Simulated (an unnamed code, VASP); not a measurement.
# Cross-check of AlPH2 (AlP(100) slab, H on both faces) between VASP and the unnamed code, part 2 of 2

One calculation is typed for both programs; each brings its own data sets. How far apart do they land? The cell is taken from a series of runs on this material, whose earlier steps may have relaxed, scaled, displaced or heated it; both programs get it as it stands.

VASP 6.6.1 and the unnamed code.

So far: Starting point; VASP: single point, PBE.

## 3. The unnamed code: single point, PBE

Level of this step: the unnamed code beside VASP: Kohn-Sham DFT, plane waves, PBE (unnamed code).

The unnamed code runs on its PAW soft_1 files.

The same cell, functional, mesh and smearing now go to the unnamed code, which takes its cutoff from its data sets.

File input.yaml:

```yaml
crystal:
  lattice:
    - [11.58877, 0.0, 0.0]
    - [0.0, 11.58877, 0.0]
    - [0.0, 0.0, 15.8293]
  atoms:
    - { symbol: Al, position: [0.26542, 0.16781, 0.45244] }
    - { symbol: P, position: [0.26796, 0.33433, 0.3706] }
    - { symbol: Al, position: [0.10083, 0.33669, 0.62662] }
    - { symbol: P, position: [0.10318, 0.16805, 0.54036] }
    - { symbol: Al, position: [0.26675, 0.5018, 0.45224] }
    - { symbol: P, position: [0.26358, 0.66847, 0.36798] }
    - { symbol: Al, position: [0.10008, 0.66671, 0.62743] }
    - { symbol: P, position: [0.09837, 0.50059, 0.53959] }
    - { symbol: Al, position: [0.26592, 0.83328, 0.45234] }
    - { symbol: P, position: [0.26851, 0.0034, 0.36776] }
    - { symbol: Al, position: [0.10175, 0.00063, 0.62886] }
    - { symbol: P, position: [0.10453, 0.83765, 0.54062] }
    - { symbol: Al, position: [0.60035, 0.16857, 0.45365] }
    - { symbol: P, position: [0.59712, 0.33364, 0.36635] }
    - { symbol: Al, position: [0.43488, 0.33348, 0.62422] }
    - { symbol: P, position: [0.43495, 0.16929, 0.54145] }
    - { symbol: Al, position: [0.60081, 0.49892, 0.45362] }
    - { symbol: P, position: [0.59997, 0.66512, 0.36541] }
    - { symbol: Al, position: [0.43506, 0.66554, 0.6276] }
    - { symbol: P, position: [0.43524, 0.50246, 0.54004] }
    - { symbol: Al, position: [0.60012, 0.8337, 0.45403] }
    - { symbol: P, position: [0.60034, 0.00125, 0.36924] }
    - { symbol: Al, position: [0.43437, 0.00022, 0.6286] }
    - { symbol: P, position: [0.43044, 0.8361, 0.5386] }
    - { symbol: Al, position: [0.93402, 0.16842, 0.45267] }
    - { symbol: P, position: [0.9362, 0.33256, 0.36803] }
    - { symbol: Al, position: [0.76697, 0.33537, 0.626] }
    - { symbol: P, position: [0.76689, 0.16357, 0.54117] }
    - { symbol: Al, position: [0.93175, 0.50005, 0.45328] }
    - { symbol: P, position: [0.93004, 0.66915, 0.36752] }
    - { symbol: Al, position: [0.76665, 0.66405, 0.626] }
    - { symbol: P, position: [0.76558, 0.49995, 0.53931] }
    - { symbol: Al, position: [0.93172, 0.83585, 0.45345] }
    - { symbol: P, position: [0.92751, 0.99534, 0.36834] }
    - { symbol: Al, position: [0.76744, 0.00215, 0.62653] }
    - { symbol: P, position: [0.76502, 0.83342, 0.53928] }
    - { symbol: H, position: [0.36649, 0.33244, 0.31772] }
    - { symbol: H, position: [0.16743, 0.333, 0.31645] }
    - { symbol: H, position: [0.98907, 0.33241, 0.68597] }
    - { symbol: H, position: [0.21406, 0.33551, 0.68293] }
    - { symbol: H, position: [0.16768, 0.6681, 0.31542] }
    - { symbol: H, position: [0.36448, 0.66266, 0.31681] }
    - { symbol: H, position: [0.98933, 0.66682, 0.68359] }
    - { symbol: H, position: [0.21146, 0.66259, 0.68262] }
    - { symbol: H, position: [0.16596, 0.99842, 0.31684] }
    - { symbol: H, position: [0.36603, 0.00153, 0.31708] }
    - { symbol: H, position: [0.2149, 0.99821, 0.68477] }
    - { symbol: H, position: [0.98684, 0.00195, 0.68476] }
    - { symbol: H, position: [0.50211, 0.33366, 0.3172] }
    - { symbol: H, position: [0.70211, 0.33387, 0.317] }
    - { symbol: H, position: [0.32115, 0.33043, 0.68394] }
    - { symbol: H, position: [0.54672, 0.33321, 0.68415] }
    - { symbol: H, position: [0.69824, 0.66763, 0.31693] }
    - { symbol: H, position: [0.49962, 0.66774, 0.31866] }
    - { symbol: H, position: [0.54366, 0.66604, 0.68225] }
    - { symbol: H, position: [0.32015, 0.66514, 0.68416] }
    - { symbol: H, position: [0.50142, 0.00247, 0.31502] }
    - { symbol: H, position: [0.69923, 0.99878, 0.31557] }
    - { symbol: H, position: [0.545, 0.99946, 0.68363] }
    - { symbol: H, position: [0.32016, 0.99882, 0.68515] }
    - { symbol: H, position: [0.83121, 0.33737, 0.31709] }
    - { symbol: H, position: [0.03391, 0.33479, 0.31771] }
    - { symbol: H, position: [0.65657, 0.33253, 0.68305] }
    - { symbol: H, position: [0.88014, 0.33149, 0.68165] }
    - { symbol: H, position: [0.83387, 0.66688, 0.31838] }
    - { symbol: H, position: [0.03146, 0.66758, 0.31364] }
    - { symbol: H, position: [0.65813, 0.6651, 0.68403] }
    - { symbol: H, position: [0.87714, 0.66457, 0.684] }
    - { symbol: H, position: [0.03345, 0.0002, 0.3134] }
    - { symbol: H, position: [0.83339, 0.00029, 0.31516] }
    - { symbol: H, position: [0.87986, 0.99874, 0.68447] }
    - { symbol: H, position: [0.65606, 0.00057, 0.68447] }
kpoints:
  mp_grid: { grid: [1, 1, 1] }
hamiltonian:
  xc: pbe
  pseudopotentials: { kind: paw, paw: { folder: soft_1 } }
scf:
  occupations: { method: gaussian, width: 0.05 }
output:
  forces: true
```

Started as:

```
$ dft run input.yaml --threads 4 --pin off --max-ram 8192MiB --backend cpu --events-out ev --progress --plain --runs-dir out
```

Numbers of over 12 decimals in the logs are rounded to 6 here.

What it wrote:

```text
Engine: dft, aarch64-unknown-linux-gnu
Pseudopotentials: kind: paw
Pseudopotential: Al, paw, valence charge 3, recommended cutoff 420 eV (normal), soft_1/Al.paw
Pseudopotential: P, paw, valence charge 5, recommended cutoff 420 eV (normal), soft_1/P.paw
Pseudopotential: H, paw, valence charge 1, recommended cutoff 420 eV (normal), soft_1/H.paw
Functional definition: PBE
  parameter kappa = 0.804
  parameter beta = 0.066725
  exchange = pbe_x(kappa = kappa, mu = beta*pi^2/3)
  correlation = pbe_c(beta = beta)
Crystal: 72 atoms, lattice volume = 2125.869 Å³
Basis set: ecut = 420 eV, 41605 PW (Γ), exchange–correlation on 160×160×216 points (8 copies of the dense FFT grid, shifted against one another)
Bands: 162, of which v1, the nominal top of the filled ones, is band 90 counted from 1 (89 counted from 0)
Symmetry: 1 space group operations
Space group: P1 (ITA 1), of the structure as read, at distance tolerance 1.3e-4 Å
k-points: 1
Non-local potential: Al, projectors of the file, l = 0: 2, l = 1: 2, l = 2: 1
Non-local potential: P, projectors of the file, l = 0: 2, l = 1: 2, l = 2: 1
Non-local potential: H, projectors of the file, l = 0: 2, l = 1: 1
PAW form: soft (Blöchl's): semilocal exchange-correlation on the pseudo side does not see the compensation charge
PAW one-centre angular grid: Al, 110 points (default); XC on 64 Gauss nodes
PAW one-centre angular grid: P, 110 points (default); XC on 64 Gauss nodes
PAW one-centre angular grid: H, 110 points (default); XC on 64 Gauss nodes
Initial density: superposition of atomic densities (neutral atoms: chi_scale 0, normalization atom)
Initial wavefunctions: pseudopotential atomic-orbital guess
Functional: x = pbe(κ = 0.804, μ = 0.219515), c = pbe(β = 0.066725)
SCF iter   1: F=—  HF=-23865.223566 eV  |F-HF|=—  |Δ(HF+E_count)|=         —  Δρ=5.00e-2  dr2=8.14e1  ethr=3.10e-3  ⟨swp⟩=9.0  Hψ=1017  notcnv=0  defer=29
preconditioner: auto → Resta (q_TF=auto, 1.808 Å⁻¹)  ε∞=2.2  [insulator: Δε(μ)=2.077 eV  Ē_g=10.001 eV  σ=0.050 eV  W_gap=1.00  n_scr=220 (ndim 8)  ℏωp=10.8 eV  f_vac=0.427  D(μ)=0.00/eV (n_scr^D=0)  ε∞_Penn≈2.2  vacuum switching on, ρ_ref=7.3e-3 e/Å³]
SCF iter   2: F=—  HF=-23850.027617 eV  |F-HF|=—  |Δ(HF+E_count)|=    1.52e1  Δρ=2.24e-2  dr2=7.13e1  ethr=3.10e-3  ⟨swp⟩=4.0  Hψ=295  notcnv=0  defer=62
preconditioner: auto → LDOS  [insulator: Δε(μ)=0.074 eV  Ē_g=8.684 eV  σ=0.050 eV  W_gap=0.71  n_scr=220 (ndim 8)  ℏωp=10.3 eV  f_vac=0.445  D(μ)=31.03/eV (n_scr^D=144)  ε∞_Penn≈2.4  β→1.0]
SCF iter   3: F=—  HF=-23845.329747 eV  |F-HF|=—  |Δ(HF+E_count)|=    4.70e0  Δρ=1.39e-2  dr2=1.71e1  ethr=3.10e-3  ⟨swp⟩=4.0  Hψ=312  notcnv=0  defer=60
SCF iter   4: F=—  HF=-23844.334627 eV  |F-HF|=—  |Δ(HF+E_count)|=   9.95e-1  Δρ=8.37e-3  dr2=7.15e0  ethr=3.10e-3  ⟨swp⟩=5.0  Hψ=268  notcnv=0  defer=6
automatic band count: iteration 4 solves 104 bands in place of 162: the levels show a gap, and the empty bands left out lie too high to hold charge; the band table lists the bands solved (type scf.n_extra_bands for more)
SCF iter   5: F=—  HF=-23843.166639 eV  |F-HF|=—  |Δ(HF+E_count)|=    1.17e0  Δρ=4.21e-3  dr2=1.36e0  ethr=3.10e-3  ⟨swp⟩=5.0  Hψ=189  notcnv=0  defer=1
SCF iter   6: F=—  HF=-23843.142270 eV  |F-HF|=—  |Δ(HF+E_count)|=   2.44e-2  Δρ=6.37e-3  dr2=3.56e0  ethr=7.53e-4  ⟨swp⟩=4.0  Hψ=277  notcnv=0  defer=59  recentre
automatic band count: iteration 6 solves 162 bands in place of 104: the levels no longer show a gap clear of their residuals, so the SCF keeps every band
SCF iter   7: F=—  HF=-23843.091575 eV  |F-HF|=—  |Δ(HF+E_count)|=   5.07e-2  Δρ=2.32e-3  dr2=4.43e-1  ethr=7.53e-4  ⟨swp⟩=1.0  Hψ=187  notcnv=0  defer=59
SCF iter   8: F=—  HF=-23843.076149 eV  |F-HF|=—  |Δ(HF+E_count)|=   1.54e-2  Δρ=2.41e-3  dr2=5.09e-1  ethr=2.46e-4  ⟨swp⟩=2.0  Hψ=115  notcnv=0  defer=59
SCF iter   9: F=—  HF=-23843.069428 eV  |F-HF|=—  |Δ(HF+E_count)|=   6.72e-3  Δρ=1.88e-3  dr2=3.15e-1  ethr=2.46e-4  ⟨swp⟩=1.0  Hψ=103  notcnv=0  defer=59
SCF iter  10: F=—  HF=-23843.060145 eV  |F-HF|=—  |Δ(HF+E_count)|=   9.28e-3  Δρ=4.72e-4  dr2=2.05e-2  ethr=1.75e-4  ⟨swp⟩=1.0  Hψ=103  notcnv=0  defer=59
[...]
SCF iter  16: F=—  HF=-23843.057875 eV  |F-HF|=—  |Δ(HF+E_count)|=   1.01e-4  Δρ=3.17e-5  dr2=4.71e-5  ethr=5.53e-8  ⟨swp⟩=1.0  Hψ=162  notcnv=0  defer=59
SCF iter  17: F=—  HF=-23843.057871 eV  |F-HF|=—  |Δ(HF+E_count)|=   4.12e-6  Δρ=2.75e-5  dr2=2.89e-5  ethr=2.62e-8  ⟨swp⟩=1.0  Hψ=103  notcnv=0  defer=59
SCF iter  18: F=—  HF=-23843.057874 eV  |F-HF|=—  |Δ(HF+E_count)|=   2.78e-6  Δρ=2.15e-5  dr2=1.61e-5  ethr=1.60e-8  ⟨swp⟩=2.0  Hψ=105  notcnv=0  defer=59
SCF iter  19: F=—  HF=-23843.057877 eV  |F-HF|=—  |Δ(HF+E_count)|=   3.60e-6  Δρ=1.49e-5  dr2=7.28e-6  ethr=8.92e-9  ⟨swp⟩=3.0  Hψ=176  notcnv=0  defer=59
SCF iter  20: F=—  HF=-23843.057881 eV  |F-HF|=—  |Δ(HF+E_count)|=   4.19e-6  Δρ=5.62e-6  dr2=1.65e-6  ethr=4.04e-9  ⟨swp⟩=2.0  Hψ=169  notcnv=0  defer=59
SCF iter  21: F=—  HF=-23843.057882 eV  |F-HF|=—  |Δ(HF+E_count)|=   3.17e-7  Δρ=3.62e-6  dr2=4.35e-7  ethr=9.19e-10  ⟨swp⟩=2.0  Hψ=136  notcnv=0  defer=59
SCF iter  22: F=—  HF=-23843.057882 eV  |F-HF|=—  |Δ(HF+E_count)|=   1.97e-7  Δρ=3.08e-6  dr2=2.63e-7  ethr=2.42e-10  ⟨swp⟩=2.0  Hψ=113  notcnv=0  defer=59
SCF iter  23: F=—  HF=-23843.057882 eV  |F-HF|=—  |Δ(HF+E_count)|=   1.40e-7  Δρ=2.64e-6  dr2=1.91e-7  ethr=1.46e-10  ⟨swp⟩=1.0  Hψ=103  notcnv=0  defer=59
SCF iter  24: F=—  HF=-23843.057882 eV  |F-HF|=—  |Δ(HF+E_count)|=   1.21e-7  Δρ=2.01e-6  dr2=1.28e-7  ethr=1.06e-10  ⟨swp⟩=2.0  Hψ=114  notcnv=0  defer=59
SCF iter  25: F=-23843.057882 eV  HF=-23843.057882 eV  |F-HF|=1.72e-8  |Δ(HF+E_count)|=   3.21e-8  Δρ=1.12e-6  dr2=4.96e-8  ethr=5.56e-11  ⟨swp⟩=5.0  Hψ=429  notcnv=0
SCF 1 converged in 25 iterations: F = -23843.057882 eV  dr2 = 4.96e-8
  greatest PAW one-centre occupation: 0.773 electrons in one spin orbital (limit 2), on the P atom at site 15 (counted from 0), in its partial waves of l = 0
SCF converged after 25 iterations
Free energy (F): -23843.057882 eV
Harris-Foulkes:  -23843.057882 eV  (|F-HF|=1.72e-8)
Internal energy: -23842.992999 eV  (E = F + TS)
E sigma→0 (E₀):  -23843.025441 eV
Entropy (-TS):   -0.064883 eV (-0.901 meV/atom)
Fermi energy:    0.734852 eV
--- Per-component energies (eV) ---
  E_band       = -1068.672185
  E_kinetic    = 2166.333839
  E_local      = -21241.371607  (includes V_loc(G=0)·N_el)
  E_nonlocal   = 797.543828
  E_hartree    = 9741.269820
  E_xc         = -2316.153369
  E_vxc        = -2040.550689  (∫ρ·V_xc dr)
  E_paw        = -18524.367387  (= ΣΔE_a)
  E_vpaw       = -233.128111  (= ΣTr[D̂ρ^β])
  E_aug_tail   = -0.035103  (compensation charges beyond the density's cutoff)
  E_ewald      = 5533.786980
  E_smearing   = -0.064883  (= −TS)
  E_closure    = 0.000000  (closes the sum)
  Σ components = -23843.057882   (vs F -23843.057882, Δ=0.00e0)
--- Forces (eV/Å), atoms counted from 1 ---
  atom   1  Al     0.40719756    -0.07401095     1.02647494
  atom   2  P     -0.40446141     0.02868384    -0.12482196
  atom   3  Al    -0.20942163    -0.19410463     0.14159735
  atom   4  P     -0.39500784    -0.05075369    -0.77934262
  atom   5  Al    -0.04644163     0.08744268     1.03938166
  atom   6  P      0.70006111    -0.19117827     0.68238150
  atom   7  Al    -0.04558367     0.18955878    -0.29516821
  atom   8  P      0.10507551     0.18104622    -1.02723037
  atom   9  Al     0.15792885     0.46279942     0.58789147
  atom  10  P     -0.78237075    -0.41644220     0.81119963
  atom  11  Al    -0.16499751     0.21147339     0.01615437
  atom  12  P     -0.67090277    -0.42267007    -0.96231678
  atom  13  Al     0.01546890     0.02282923     0.72376901
  atom  14  P      1.69857298     0.02041791     1.48807674
  atom  15  Al    -0.06267076     0.28033372     0.62749813
  atom  16  P     -0.23741469    -0.49779154    -1.28881585
  atom  17  Al    -0.17386924     0.06440457     0.38668165
  atom  18  P     -0.02961254     0.19822946     2.07416269
  atom  19  Al    -0.78311325     0.47212126    -0.15590018
  atom  20  P     -0.27584532    -0.18329380    -1.12268858
  atom  21  Al    -0.28821671    -0.22048817     0.44386244
  atom  22  P     -0.07707740    -0.09689074     0.09888683
  atom  23  Al    -0.40758110     0.05999343    -0.27674352
  atom  24  P      0.30412035    -0.34716096    -0.62317475
[...]
atom  65  H     -0.77861083     0.00584205    -1.09128056
  atom  66  H     -0.73269346     0.00403163     0.01155021
  atom  67  H      0.12596580    -0.00869033     0.23559653
  atom  68  H     -0.26206734    -0.03587029     0.07209624
  atom  69  H     -1.12328743    -0.11439579     0.42523478
  atom  70  H     -0.41608606    -0.00855631    -0.73487500
  atom  71  H     -0.37084702    -0.01163501     0.06427167
  atom  72  H      0.32216908     0.02251384     0.13847252
  max |Σ_I F_I| component: 3.35e-5 eV/Å
```

Wall time 12 s (4 threads of Arm Neoverse V2, shared host); peak memory 1.5 GiB.

## 4. Differences

Known differences besides the potentials themselves: the cutoff is 420 eV in the unnamed code and 400 eV in VASP (PREC = Accurate, projectors in real space). Total energies have different zeros and are not compared.

Forces on 10 of the 72 atoms, those with the largest forces and the largest differences (eV/Å; atoms numbered as in POSCAR):

```csv
atom,"unnamed code x, y, z","VASP x, y, z"
P25,"1.699, 0.020, 1.488","1.701, 0.020, 1.473"
P26,"-0.237, -0.498, -1.289","-0.237, -0.496, -1.287"
P27,"-0.030, 0.198, 2.074","-0.031, 0.198, 2.059"
P32,"0.107, 0.727, -1.238","0.107, 0.725, -1.235"
P33,"1.609, -0.172, 1.096","1.611, -0.172, 1.078"
P35,"1.865, 0.924, 0.048","1.868, 0.923, 0.029"
H45,"0.341, 0.094, -0.263","0.366, 0.095, -0.251"
H49,"-1.077, -0.010, -1.278","-1.055, -0.010, -1.269"
H50,"-0.411, -0.004, -0.235","-0.439, -0.005, -0.223"
H61,"0.580, -0.105, -0.072","0.609, -0.106, -0.060"
```

The forces differ by 9.0 meV/Å r.m.s., which is 1.7 % of the r.m.s. force of 0.517 eV/Å (both taken over all components). Where the cell holds vacuum, a pressure given here is an average over it and none of the material.

## 5. Results

* r.m.s. force difference (single point, PBE): 1.7 % of the r.m.s. force

**Reading.** The r.m.s. force difference is 1.7 % of the r.m.s. force (single point, PBE), within the 3 % picked in this series as the mark of a large difference. How closely two codes agree says nothing of how well the functional describes the real material.

[Lines on the potential files, build, host, timing and source positions are cut from VASP's logs without a mark.]

[Logs are printed without paths, hosts, clocks, repeated set-up lines and the standing remarks that a program may print on its own settings, such as how far it seeks lower states.]

[Hosts, paths, dates, database ids (printed as entryN), source tags and the programs' standing remarks are cut or masked in the printed files.]

[VASP runs that did not converge can be left out without a line of their own.]
